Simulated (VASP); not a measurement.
Data:

```yaml
crystal:
  lattice:
    - [0.00000, 1.73997, 1.73997]
    - [1.73997, 0.00000, 1.73997]
    - [1.73997, 1.73997, 0.00000]
  atoms:
    - { symbol: Co, position: [0.00000, 0.00000, 0.00000] }
```

The numbers are results of LDA (Ceperley-Alder, Perdew-Zunger), VASP's LDA PAW potentials (set 64) (plane waves; VASP), not measurements. Settings: 300 eV cut-off, 13×13×13 Γ-centred mesh, Fermi-Dirac smearing of 0.10 eV, potentials Co.

The run has a spin-polarised start.

Task: Give the spin-up energies of bands 1 to 6 at the high-symmetry points, in eV from the Fermi level.

Result: 
| band | Γ | X | U | L | W |
|---|---|---|---|---|---|
| 1 | -9.13 | -5.26 | -4.48 | -5.23 | -4.27 |
| 2 | -2.58 | -4.64 | -4.07 | -2.67 | -3.30 |
| 3 | -2.58 | -0.54 | -2.17 | -2.67 | -3.30 |
| 4 | -2.58 | -0.23 | -1.20 | -0.47 | -1.46 |
| 5 | -1.38 | -0.23 | -0.53 | -0.47 | -0.23 |
| 6 | -1.38 | 2.60 | 6.19 | -0.25 | 8.26 |

Task: Give the spin-down energies of bands 1 to 6 at the high-symmetry points, in eV from the Fermi level.

Result: 
| band | Γ | X | U | L | W |
|---|---|---|---|---|---|
| 1 | -8.93 | -4.24 | -3.36 | -4.34 | -3.16 |
| 2 | -1.17 | -3.48 | -2.98 | -1.23 | -2.14 |
| 3 | -1.17 | 1.16 | -1.00 | -1.23 | -2.14 |
| 4 | -1.17 | 1.39 | 0.41 | -0.06 | 0.10 |
| 5 | 0.25 | 1.39 | 1.05 | 1.17 | 1.39 |
| 6 | 0.25 | 2.83 | 6.86 | 1.17 | 8.87 |

It has no gap at this level: it comes out as a metal or semimetal.

The structure comes from a computed database's Co entry (Fm-3m); how it stands against other phases isn't given here. The cell was not relaxed at this level.
